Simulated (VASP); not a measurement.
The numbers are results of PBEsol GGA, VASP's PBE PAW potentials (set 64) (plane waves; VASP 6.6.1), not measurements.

Input for VASP

**KPOINTS**
```
Automatic mesh
0
Gamma
9 9 9
0 0 0
```

### INCAR
```
ALGO  =  Normal
EDIFF  =  1E-6
EDIFFG  =  -0.01
ENCUT  =  520
GGA  =  PS
IBRION  =  2
ISIF  =  3
ISMEAR  =  0
LASPH  =  T
LCHARG  =  F
LMAXMIX  =  4
LREAL  =  F
LWAVE  =  F
NELM  =  100
NSW  =  60
PREC  =  Accurate
SIGMA  =  0.05
SYSTEM  =  YN
```

### POSCAR
```
YN
1
   -0.0000000000     2.4270626749     2.4270626749
    2.4270626749    -0.0000000000     2.4270626749
    2.4270626749     2.4270626749    -0.0000000000
Y N
1 1
Direct
  0.0000000000   0.0000000000   0.0000000000
  0.5000000000   0.5000000000   0.5000000000
```

POTCAR, in this order: Y_sv N (PBE.64 set). Program: vasp_std.

What VASP printed:

OSZICAR:
```
       N       E                     dE             d eps       ncg     rms          rms(c)
DAV:   1     0.545331068391E+02    0.54533E+02   -0.89052E+03   848   0.135E+03
DAV:   2    -0.193652777100E+02   -0.73898E+02   -0.68491E+02  1132   0.255E+02
DAV:   3    -0.224051458114E+02   -0.30399E+01   -0.30187E+01  1092   0.458E+01
DAV:   4    -0.225079830278E+02   -0.10284E+00   -0.10281E+00  1096   0.789E+00
DAV:   5    -0.225096469054E+02   -0.16639E-02   -0.16638E-02  1080   0.840E-01    0.337E+01
DAV:   6    -0.193335859659E+02    0.31761E+01   -0.16060E+01  1000   0.294E+01    0.339E+01
DAV:   7    -0.191614822684E+02    0.17210E+00   -0.12167E+00  1036   0.841E+00    0.245E+01
DAV:   8    -0.191391236706E+02    0.22359E-01   -0.25311E-01  1076   0.468E+00    0.746E+00
DAV:   9    -0.191297055504E+02    0.94181E-02   -0.37545E-02  1040   0.164E+00    0.781E-01
DAV:  10    -0.191297484120E+02   -0.42862E-04   -0.55718E-04  1064   0.250E-01    0.621E-01
DAV:  11    -0.191298411637E+02   -0.92752E-04   -0.61612E-04   936   0.274E-01    0.739E-02
DAV:  12    -0.191298408110E+02    0.35270E-06   -0.43920E-05  1000   0.640E-02    0.853E-02
DAV:  13    -0.191298401438E+02    0.66723E-06   -0.51654E-06  1124   0.186E-02
   1 F= -.19129840E+02 E0= -.19129809E+02  d E =-.191298E+02
       N       E                     dE             d eps       ncg     rms          rms(c)
DAV:   1    -0.191300346431E+02   -0.19383E-03   -0.44155E-03  1164   0.577E-01    0.160E-01
DAV:   2    -0.191298671765E+02    0.16747E-03   -0.36604E-04  1020   0.169E-01    0.657E-02
DAV:   3    -0.191298334680E+02    0.33708E-04   -0.21119E-04  1304   0.973E-02    0.725E-02
DAV:   4    -0.191298348783E+02   -0.14103E-05   -0.15491E-05  1156   0.295E-02    0.481E-02
DAV:   5    -0.191298397183E+02   -0.48400E-05   -0.87320E-06  1324   0.184E-02    0.494E-03
DAV:   6    -0.191298398093E+02   -0.91014E-07   -0.84774E-07   524   0.797E-03
   2 F= -.19129840E+02 E0= -.19129810E+02  d E =0.334529E-06
       N       E                     dE             d eps       ncg     rms          rms(c)
DAV:   1    -0.191299083750E+02   -0.68657E-04   -0.13016E-03  1220   0.309E-01    0.848E-02
DAV:   2    -0.191298550177E+02    0.53357E-04   -0.10130E-04  1044   0.877E-02    0.346E-02
DAV:   3    -0.191298444290E+02    0.10589E-04   -0.63695E-05  1332   0.532E-02    0.384E-02
DAV:   4    -0.191298450456E+02   -0.61658E-06   -0.40815E-06  1008   0.154E-02
   3 F= -.19129845E+02 E0= -.19129814E+02  d E =-.490177E-05
```

**OUTCAR**
```
------------------------ aborting loop because EDIFF is reached ----------------------------------------
  FORCE on cell =-STRESS in cart. coord.  units (eV):
  Direction    XX          YY          ZZ          XY          YZ          ZX
  --------------------------------------------------------------------------------------
  Total        0.0007363      0.0007363      0.0007363     -0.0000000      0.0000000      0.0000000
  in kB        0.0412252      0.0412252      0.0412252     -0.0000000      0.0000000      0.0000000
  external PRESSURE =       0.0412252 kB  Pullay stress =       0.0000000 kB
  volume of cell :       28.61
      direct lattice vectors                 reciprocal lattice vectors
    -0.000000000  2.427623560  2.427623560    -0.205962740  0.205962740  0.205962740
     2.427623560  0.000000000  2.427623560     0.205962740 -0.205962740  0.205962740
     2.427623560  2.427623560  0.000000000     0.205962740  0.205962740 -0.205962740
 POSITION                                       TOTAL-FORCE (eV/Angst)
 -----------------------------------------------------------------------------------
      0.00000      0.00000      0.00000         0.000000      0.000000      0.000000
      2.42762      2.42762      2.42762         0.000000      0.000000     -0.000000
 -----------------------------------------------------------------------------------
    total drift:                                0.000000      0.000000      0.000000
  FREE ENERGIE OF THE ION-ELECTRON SYSTEM (eV)
  ---------------------------------------------------
  free  energy   TOTEN  =       -19.1298450456 eV

  energy  without entropy=      -19.1297832051  energy(sigma->0) =      -19.12981413

 reached required accuracy - stopping structural energy minimisation
```
(Selected blocks of OUTCAR.)

CONTCAR:
```
YN
   1.00000000000000
    -0.0000000000000000    2.4276235603331822    2.4276235603331822
     2.4276235603331822    0.0000000000000000    2.4276235603331822
     2.4276235603331822    2.4276235603331822    0.0000000000000000
  Y               N
     1     1
Direct
     0.0000000000000000    0.0000000000000000    0.0000000000000000
     0.5000000000000000    0.5000000000000000    0.5000000000000000
```

OUTCAR:
```
 val. band max:        4.1343334373   @ k =   0.0000   0.0000   0.0000

 cond. band min:       4.2631427301   @ k =   0.4444   0.4444   0.0000


 Fermi energy:         4.1932096662

 k-point     1 :       0.0000    0.0000    0.0000
  band No.  band energies     occupation
      1     -36.4724      2.00000
      2     -16.1223      2.00000
      3     -16.1223      2.00000
      4     -16.1223      2.00000
      5      -8.7847      2.00000
      6       4.1343      1.90415
      7       4.1343      1.90415
      8       4.1343      1.90414
      9       7.2555      0.00000
     10       7.2555      0.00000
     11       7.2555      0.00000
     12       8.3981      0.00000

 k-point     2 :       0.1111    0.0000    0.0000
  band No.  band energies     occupation
      1     -36.4569      2.00000
      2     -16.2911      2.00000
      3     -16.1331      2.00000
      4     -16.1331      2.00000
      5      -8.5530      2.00000
      6       3.3676      2.00000
      7       3.7088      2.00000
      8       3.7088      2.00000
      9       7.3494      0.00000
     10       7.5662      0.00000
     11       7.5662      0.00000
     12       9.1024      0.00000

 k-point     3 :       0.2222    0.0000    0.0000
  band No.  band energies     occupation
      1     -36.4175      2.00000
      2     -16.6844      2.00000
      3     -16.1602      2.00000
      4     -16.1602      2.00000
      5      -7.9872      2.00000
      6       1.9776      2.00000
      7       2.9070      2.00000
      8       2.9070      2.00000
      9       7.6536      0.00000
     10       8.3796      0.00000
     11       8.3796      0.00000
     12      10.4836      0.00000

 k-point     4 :       0.3333    0.0000    0.0000
  band No.  band energies     occupation
      1     -36.3721      2.00000
      2     -17.0861      2.00000
      3     -16.1907      2.00000
      4     -16.1907      2.00000
      5      -7.3578      2.00000
      6       0.7514      2.00000
...
```

The structure was generated: YN was put into the rock salt type (Fm-3m), which need not be its known phase. This run relaxes it. Symmetry was kept, so distortions that lower it aren't found. The start is the result of an earlier pass.
